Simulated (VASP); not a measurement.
# CsRu2 (P4/mmm) in VASP: reference runs

Aim: a first look at CsRu2 with PBE, on the cell as given.

Program: VASP 6.6.1. These are calculated values, not measurements. Logs are shortened: lines on timing, memory, paths and dates and some standing lists are left out, and cuts for length are marked.

## (1) The structure

Symmetry: P4/mmm, No. 123, tetragonal system. Conventional cell: a = 4.984 Å, b = 4.984 Å, c = 3.065 Å, α = 90.00°, β = 90.00°, γ = 90.00°. Around Cs (site symmetry 4/mmm) lie 8 Ru at 2.93 Å and 2 Cs at 3.06 Å. Around Ru (site symmetry mmm) lie 4 Cs at 2.93 Å and 2 Ru at 3.06 Å.

The cell was built by a generator and needn't be a form met in nature.

## (2) Single point, PBE

The input, INCAR:

```
  PREC = Accurate
  ENCUT = 520
  EDIFF = 1E-7
  ISMEAR = -1
  SIGMA = 0.05
  LREAL = False
  LASPH = True
  NELM = 60
  ALGO = Normal
  ISIF = 2
  LWAVE = False
  LCHARG = True
  GGA = PE
  LELF = True
  LVHAR = True
  NBANDS = 26
```

The input, KPOINTS:

```
regular mesh
0
Gamma
  6 6 9
```

The input, POSCAR:

```
CsRu2
1.0
    4.9841158000      0.0000000000      0.0000000000
    0.0000000000      4.9841158000      0.0000000000
    0.0000000000      0.0000000000      3.0646455100
Cs Ru
1 2
Direct
    0.0000000000      0.0000000000      0.0000000000
    0.5000000000      0.0000000000      0.5000000000
    0.0000000000      0.5000000000      0.5000000000
```

Potentials or basis: VASP PAW PBE potentials, release 64 (Cs_sv, Ru_pv).

Command:

```
$ cat potpaw_PBE.64/Cs_sv/POTCAR potpaw_PBE.64/Ru_pv/POTCAR > POTCAR
$ mpirun -np 1 vasp_std > vasp.out
```

OUTCAR:

```text
PREC = Accurate
   ENCUT = 520
   EDIFF = 1E-7
   ISMEAR = -1
   LREAL = False
   LASPH = True
   NELM = 60
   ISIF = 2
   GGA = PE

 ion  position               nearest neighbor table
   1  0.000  0.000  0.000-   2 2.93   3 2.93   2 2.93   3 2.93   3 2.93   3 2.93   2 2.93   2 2.93

   2  0.500  0.000  0.500-   1 2.93   1 2.93   1 2.93   1 2.93
   3  0.000  0.500  0.500-   1 2.93   1 2.93   1 2.93   1 2.93

  LATTYP: Found a simple tetragonal cell.
 ALAT       =     4.9841158000
 C/A-ratio  =     0.6148824853

  Lattice vectors:

 A1 = (   4.9841158000,   0.0000000000,   0.0000000000)
 A2 = (   0.0000000000,   4.9841158000,   0.0000000000)
 A3 = (   0.0000000000,   0.0000000000,   3.0646455100)

Analysis of symmetry for initial positions (statically):
=====================================================================
 Subroutine PRICEL returns:
 Original cell was already a primitive cell.

 Routine SETGRP: Setting up the symmetry group for a
 simple tetragonal supercell.

 Subroutine GETGRP returns: Found 16 space group operations
 (whereof 16 operations were pure point group operations)
 out of a pool of 16 trial point group operations.

The static configuration has the point symmetry D_4h.

Analysis of symmetry for dynamics (positions and initial velocities):
=====================================================================
 Subroutine PRICEL returns:
 Original cell was already a primitive cell.

 Routine SETGRP: Setting up the symmetry group for a
 simple tetragonal supercell.

 Subroutine GETGRP returns: Found 16 space group operations
 (whereof 16 operations were pure point group operations)
 out of a pool of 16 trial point group operations.

The dynamic configuration has the point symmetry D_4h.

 Subroutine INISYM returns: Found 16 space group operations
 (whereof 16 operations are pure point group operations),
 and found     1 'primitive' translations

----------------------------------------------------------------------------------------

                                     Primitive cell

  volume of cell :      76.1301

  direct lattice vectors                    reciprocal lattice vectors
     4.984115800  0.000000000  0.000000000     0.200637393  0.000000000  0.000000000
     0.000000000  4.984115800  0.000000000     0.000000000  0.200637393  0.000000000
[... 78 lines left out ...]
   PREC   = accura    normal or accurate (medium, high low for compatibility)
   ISTART =      0    job   : 0-new  1-cont  2-samecut
   ICHARG =      2    charge: 1-file 2-atom 10-const
   ISPIN  =      1    spin polarized calculation?
   LNONCOLLINEAR =      F non collinear calculations
   LSORBIT =      F    spin-orbit coupling
   LASPH  =      T    aspherical Exc in radial PAW
   ENCUT  =  520.0 eV  38.22 Ry    6.18 a.u.   9.27  9.27  5.70*2*pi/ulx,y,z
   NELM   =     60;   NELMIN=  2; NELMDL= -5     # of ELM steps
   EDIFF  = 0.1E-06   stopping-criterion for ELM
   LREAL  =      F    real-space projection
   EDIFFG = 0.1E-05   stopping-criterion for IOM
   NSW    =      0    number of steps for IOM
   IBRION =     -1    ionic relax: 0-MD 1-quasi-New 2-CG
   NFREE  =      0    steps in history (QN), initial steepest desc. (CG)
   ISIF   =      2    stress and relaxation
   ISYM   =      2    0-nonsym 1-usesym 2-fastsym
   POTIM  = 0.5000    time-step for ionic-motion
   TEBEG  =    0.0;   TEEND  =   0.0 temperature during run
   PSTRESS=    0.0 pullay stress
   NELECT =      37.0000    total number of electrons
   NUPDOWN=      -1.0000    fix difference up-down
   EMIN   =  10.00;   EMAX   =-10.00  energy-range for DOS
   EFERMI =   0.00;   METHOD = LEGACY
   ISMEAR =    -1;   SIGMA  =   0.05  broadening in eV -4-tet -1-fermi 0-gaus
   EFERMI_NEDOS =   21; number of points for ismear=-14 and -15
   IALGO  =     38    algorithm
   IMIX   =      4    mixing-type and parameters
     AMIX     =   0.40;   BMIX     =  1.00
     AMIX_MAG =   1.60;   BMIX_MAG =  1.00
  volume/ion in A,a.u.               =      25.38       171.25
  Fermi-wavevector in a.u.,A,eV,Ry     =   1.287132  2.432328 22.540907  1.656710
  Thomas-Fermi vector in A             =   2.419165
   LORBIT       =      0    0 simple, 1 ext, 2 COOP (PROOUT), +10 PAW based schemes
   GGA     = PE    functional components
   LHFCALC =     F    Hartree Fock is set to
   AEXX    =    0.0000 exact exchange contribution
   IVDW    =     0    specifies the selected vdW correction
   LEPSILON=     F    determine dielectric tensor
   LRPA    =     F    only Hartree local field effects (RPA)
 non-spin polarized calculation
  energy-cutoff  :      520.00
  volume of cell :       76.13
 maximum number of plane-waves:      2066
 NGX is ok and might be reduce to    40
   NGX = 19   NGY = 19   NGZ = 11

 number of electron      36.9999993 magnetization

 Free energy of the ion-electron system (eV)
  ---------------------------------------------------
  ext. energy  EPLUGINS =         0.00000000
  ---------------------------------------------------
  free energy    TOTEN  =       -10.36285913 eV

  energy without entropy =      -10.30400377  energy(sigma->0) =      -10.33343145

 E-fermi :   4.9381     XC(G=0): -10.4790

 val. band max:        4.9353820442   @ k =   0.1667   0.1667   0.0000
 cond. band min:       4.9404371904   @ k =   0.1667   0.0000   0.1111
 fundamental gap:      0.0050551463
 Fermi energy:         4.9380523638

 k-point     1 :       0.0000    0.0000    0.0000
  band No.  band energies     occupation
      1     -36.7701      2.00000
      2     -36.7701      2.00000
      3     -36.7633      2.00000
      4     -36.7589      2.00000
      5     -36.7169      2.00000
      6     -36.7169      2.00000
[... 685 lines left out ...]
     25      11.3784      0.00000
     26      11.6031      0.00000

 [... further k-points ...]
[... 5 lines left out ...]
  --------------------------------------------------------------------------------------
  -------------------------------------------------------------------------------------
  Total       -3.1790064     -3.1790064     -0.2714674      0.0000000     -0.0000000      0.0000000
  in kB      -66.9029847    -66.9029847     -5.7130984      0.0000000     -0.0000000      0.0000000
  external PRESSURE =     -46.5063560 kB  Pullay stress =       0.0000000 kB

 VOLUME and BASIS-vectors are now :
 -----------------------------------------------------------------------------
  energy-cutoff  :      520.00
  volume of cell :       76.13
      direct lattice vectors                 reciprocal lattice vectors
     4.984115800  0.000000000  0.000000000     0.200637393  0.000000000  0.000000000
     0.000000000  4.984115800  0.000000000     0.000000000  0.200637393  0.000000000
     0.000000000  0.000000000  3.064645510     0.000000000  0.000000000  0.326302013

 POSITION                                       TOTAL-FORCE (eV/Angst)
 -----------------------------------------------------------------------------------
      0.00000      0.00000      0.00000         0.000000      0.000000      0.000000
      2.49206      0.00000      1.53232         0.000000      0.000000      0.000000
      0.00000      2.49206      1.53232         0.000000      0.000000      0.000000
 -----------------------------------------------------------------------------------
    total drift:                               -0.000000     -0.000000     -0.000000

  FREE ENERGIE OF THE ION-ELECTRON SYSTEM (eV)
  ---------------------------------------------------
  free  energy   TOTEN  =       -10.3628591321 eV

  energy  without entropy=      -10.3040037716  energy(sigma->0) =      -10.33343145
```

stdout:

```text
POSCAR found type information on POSCAR CsRu
 POSCAR found :  2 types and       3 ions
 scaLAPACK will be used
 LDA part: xc-table for (Slater+PW92), standard interpolation
 POSCAR, INCAR and KPOINTS ok, starting setup
 FFT: planning ... GRIDC
 FFT: planning ... GRID_SOFT
 FFT: planning ... GRID
 WAVECAR not read
 entering main loop
```

Run time: 29 s. Hardware: 1 thread of Intel Xeon 6975P-C (Granite Rapids), shared host; peak memory 0.23 GiB.

Results:

```
Free energy            : -10.3629 eV
Pressure               : -4.7 GPa
Band gap on the k mesh : none (metal or under the smearing width)
```

Levels at points of the mesh, in eV from the Fermi level:
| k point | band 14 | band 15 | band 16 | band 17 | band 18 | band 19 | band 20 | band 21 | band 22 | band 23 |
| --- | --- | --- | --- | --- | --- | --- | --- | --- | --- | --- |
| (0.00, 0.00, 0.00) | -2.12 | -0.95 | -0.70 | -0.62 | -0.62 | 0.29 | 0.29 | 0.33 | 2.27 | 4.60 |
| (0.50, 0.00, 0.00) | -1.26 | -0.98 | -0.62 | -0.56 | -0.21 | 0.19 | 0.19 | 0.22 | 1.82 | 4.08 |
| (0.50, 0.50, 0.00) | -1.19 | -0.45 | -0.08 | -0.01 | 0.27 | 0.27 | 0.44 | 0.44 | 3.02 | 3.12 |

Spin-orbit coupling is left out, which matters for the levels of Cs.
